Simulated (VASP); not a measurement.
Here is the system:

```cif
data_Mg2Si
_chemical_formula_sum 'Mg2 Si1'
_space_group_name_H-M_alt 'P 1'
_space_group_IT_number 1
_cell_length_a 4.47210
_cell_length_b 4.47210
_cell_length_c 4.47210
_cell_angle_alpha 60.000
_cell_angle_beta 60.000
_cell_angle_gamma 60.000
loop_
_space_group_symop_operation_xyz
  'x, y, z'
loop_
_atom_site_label
_atom_site_type_symbol
_atom_site_fract_x
_atom_site_fract_y
_atom_site_fract_z
_atom_site_occupancy
Mg1 Mg 0.25000 0.25000 0.25000 1
Mg2 Mg 0.75000 0.75000 0.75000 1
Si1 Si 0.00000 0.00000 0.00000 1
```

These are PBEsol GGA, VASP's PBE PAW potentials (set 64) (plane waves; VASP) values and carry that method's errors. Settings: 520 eV cut-off, 7×7×7 Γ-centred mesh, Gaussian smearing of 0.050 eV, potentials Mg Si.

**Question.** Give the energy at these volumes per atom, relative to the lowest: 19.80, 20.43, 21.06, 21.69, 22.33 Å³.

**Answer.** 15.4, 3.8, 0.0, 3.0, 11.8 meV/atom. A third-order Birch-Murnaghan fit gives B0 = 56.8 GPa and B0′ = 4.1.

The compound is Mg2Si in the antifluorite structure. It was relaxed first.
